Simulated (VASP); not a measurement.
Output of a VASP run:

File OUTCAR:
```
 ion  position               nearest neighbor table
   1  0.250  0.250  0.250-   3 3.17   3 3.17   3 3.17   3 3.17   2 3.66   2 3.66   2 3.66   2 3.66
                             2 3.66   2 3.66
   2  0.750  0.750  0.750-   3 3.17   3 3.17   3 3.17   3 3.17   1 3.66   1 3.66   1 3.66   1 3.66
                             1 3.66   1 3.66
   3  0.000  0.000  0.000-   1 3.17   2 3.17   2 3.17   2 3.17   2 3.17   1 3.17   1 3.17   1 3.17
  LATTYP: Found a face centered cubic cell.
 ALAT       =     7.3235240000
 Subroutine PRICEL returns:
 Original cell was already a primitive cell.
 Subroutine GETGRP returns: Found 48 space group operations
The static configuration has the point symmetry O_h .
The dynamic configuration has the point symmetry O_h .
 Subroutine INISYM returns: Found 48 space group operations
 Subroutine IBZKPT returns following result:
 Found     16 irreducible k-points:

 Following reciprocal coordinates:
            Coordinates               Weight
  0.000000  0.000000  0.000000      1.000000
  0.166667  0.000000  0.000000      8.000000
  0.333333  0.000000  0.000000      8.000000
  0.500000  0.000000  0.000000      4.000000
  0.166667  0.166667  0.000000      6.000000
  0.333333  0.166667  0.000000     24.000000
  0.500000  0.166667  0.000000     24.000000
 -0.333333  0.166667  0.000000     24.000000
 -0.166667  0.166667  0.000000     12.000000
  0.333333  0.333333  0.000000      6.000000
  0.500000  0.333333  0.000000     24.000000
 -0.333333  0.333333  0.000000     12.000000
  0.500000  0.500000  0.000000      3.000000
  0.500000  0.333333  0.166667     24.000000
 -0.333333  0.333333  0.166667     24.000000
 -0.333333  0.500000  0.166667     12.000000
   k-points           NKPTS =     16   k-points in BZ     NKDIM =     16   number of bands    NBANDS=     16
   number of dos      NEDOS =    301   number of ions     NIONS =      3
   total plane-waves  NPLWV =  27000
   dimension x,y,z NGX =    30 NGY =   30 NGZ =   30
   dimension x,y,z NGXF=    60 NGYF=   60 NGZF=   60
   ions per type =               2   1
   PREC   = accura    normal or accurate (medium, high low for compatibility)
   ISTART =      0    job   : 0-new  1-cont  2-samecut
   ICHARG =      2    charge: 1-file 2-atom 10-const
   ISPIN  =      1    spin polarized calculation?
   LNONCOLLINEAR =      F non collinear calculations
   LSORBIT =      F    spin-orbit coupling
   INIWAV =      1    electr: 0-lowe 1-rand  2-diag
   ENCUT  =  300.0 eV  22.05 Ry    4.70 a.u.   7.31  7.31  7.31*2*pi/ulx,y,z
   NELM   =    100;   NELMIN=  2; NELMDL= -5     # of ELM steps
   EDIFF  = 0.1E-05   stopping-criterion for ELM
   LREAL  =      F    real-space projection
   NLSPLINE    = F    spline interpolate recip. space projectors
   LMAXMIX     =    2 max onsite mixed and CHGCAR
   VOSKOWN=      0    Vosko Wilk Nusair interpolation
   EDIFFG = 0.1E-04   stopping-criterion for IOM
   NSW    =      0    number of steps for IOM
   NBLOCK =      1;   KBLOCK =      1    inner block; outer block
   IBRION =     -1    ionic relax: 0-MD 1-quasi-New 2-CG
   NFREE  =      0    steps in history (QN), initial steepest desc. (CG)
   ISIF   =      2    stress and relaxation
   ISYM   =      2    0-nonsym 1-usesym 2-fastsym
   TEIN   =    0.0    initial temperature
   TEBEG  =    0.0;   TEEND  =   0.0 temperature during run
   SMASS  =  -3.00    Nose mass-parameter (am)
   PSTRESS=    0.0 pullay stress
   NELECT =      24.0000    total number of electrons
   EFERMI =   0.00;   METHOD = LEGACY
   ISMEAR =    -1;   SIGMA  =   0.05  broadening in eV -4-tet -1-fermi 0-gaus
   IALGO  =     38    algorithm
   LDIAG  =      T    sub-space diagonalisation (order eigenvalues)
   IMIX   =      4    mixing-type and parameters
     AMIX     =   0.40;   BMIX     =  1.00
     AMIX_MAG =   1.60;   BMIX_MAG =  1.00
     AMIN     =   0.10
   GGA     = PE    functional components
   VOSKOWN =     0    Vosko Wilk Nusair interpolation
   LHFCALC =     F    Hartree Fock is set to
   LHFONE  =     F    Hartree Fock one center treatment
   AEXX    =    0.0000 exact exchange contribution
...
```

### OSZICAR
```
       N       E                     dE             d eps       ncg     rms          rms(c)
DAV:   1     0.112026042994E+03    0.11203E+03   -0.87840E+03   512   0.864E+02
DAV:   2    -0.275019272228E+01   -0.11478E+03   -0.11342E+03   632   0.263E+02
DAV:   3    -0.106899573262E+02   -0.79398E+01   -0.79264E+01   984   0.544E+01
DAV:   4    -0.108267546193E+02   -0.13680E+00   -0.13679E+00   720   0.681E+00
DAV:   5    -0.108314267026E+02   -0.46721E-02   -0.46721E-02   856   0.853E-01    0.565E+00
DAV:   6    -0.945990602717E+01    0.13715E+01   -0.41109E+00   568   0.871E+00    0.510E+00
DAV:   7    -0.937916795437E+01    0.80738E-01   -0.11313E+00   624   0.392E+00    0.388E+00
DAV:   8    -0.939648726938E+01   -0.17319E-01   -0.22596E-01   568   0.214E+00    0.491E-01
DAV:   9    -0.939177227973E+01    0.47150E-02   -0.67205E-02   656   0.921E-01    0.431E-01
DAV:  10    -0.939680154632E+01   -0.50293E-02   -0.81764E-03   528   0.408E-01    0.109E-01
DAV:  11    -0.939708133621E+01   -0.27979E-03   -0.24555E-03   640   0.183E-01    0.294E-02
DAV:  12    -0.939728410371E+01   -0.20277E-03   -0.80671E-04   536   0.104E-01    0.484E-02
DAV:  13    -0.939727067448E+01    0.13429E-04   -0.13097E-04   704   0.371E-02    0.179E-02
DAV:  14    -0.939727081900E+01   -0.14453E-06   -0.58400E-06   480   0.996E-03
   1 F= -.93972708E+01 E0= -.93972708E+01  d E =-.354124E-10
```

**OUTCAR**
```
------------------------ aborting loop because EDIFF is reached ----------------------------------------
  FORCE on cell =-STRESS in cart. coord.  units (eV):
  Direction    XX          YY          ZZ          XY          YZ          ZX
  --------------------------------------------------------------------------------------
  Total        0.6066076      0.6066076      0.6066076      0.0000000      0.0000000     -0.0000000
  in kB        9.8973310      9.8973310      9.8973310      0.0000000      0.0000000     -0.0000000
  external PRESSURE =       9.8973310 kB  Pullay stress =       0.0000000 kB
  volume of cell :       98.20
      direct lattice vectors                 reciprocal lattice vectors
     0.000000000  3.661762000  3.661762000    -0.136546286  0.136546286  0.136546286
     3.661762000  0.000000000  3.661762000     0.136546286 -0.136546286  0.136546286
     3.661762000  3.661762000  0.000000000     0.136546286  0.136546286 -0.136546286
  FREE ENERGIE OF THE ION-ELECTRON SYSTEM (eV)
  ---------------------------------------------------
  free  energy   TOTEN  =        -9.3972708190 eV

  energy  without entropy=       -9.3972708190  energy(sigma->0) =       -9.39727082
```
(Selected blocks of OUTCAR.)

**POSCAR**
```
K2S
1
    0.0000000000     3.6617620000     3.6617620000
    3.6617620000     0.0000000000     3.6617620000
    3.6617620000     3.6617620000     0.0000000000
K S
2 1
Direct
  0.2500000000   0.2500000000   0.2500000000
  0.7500000000   0.7500000000   0.7500000000
  0.0000000000   0.0000000000   0.0000000000
```

Write an INCAR and KPOINTS that could have produced this output.

This is not unique; one that fits is the input of the run itself, PBE GGA, plane waves, VASP's PBE PAW potentials (set 64).

**KPOINTS**
```
K-points
0
gamma
  6 6 6
0 0 0
```

### INCAR
```
ALGO = Normal
EDIFF = 1E-6
ENCUT = 300
GGA = PE
ISIF = 2
ISMEAR = -1
LASPH = .True.
LCHARG = .False.
LREAL = .False.
LWAVE = .False.
NELM = 100
PREC = Accurate
SIGMA = 0.05
SYSTEM = K2S
```

POTCAR, in this order: K_sv S (PBE.64 set). Program: vasp_std.

At this cut-off the stress carries a Pulay error, which pulls relaxed volumes low.

The structure is a typed K2S crystal (Fm-3m). The cell was not relaxed at this level, and its volume differs by -5.9 % from the start's.
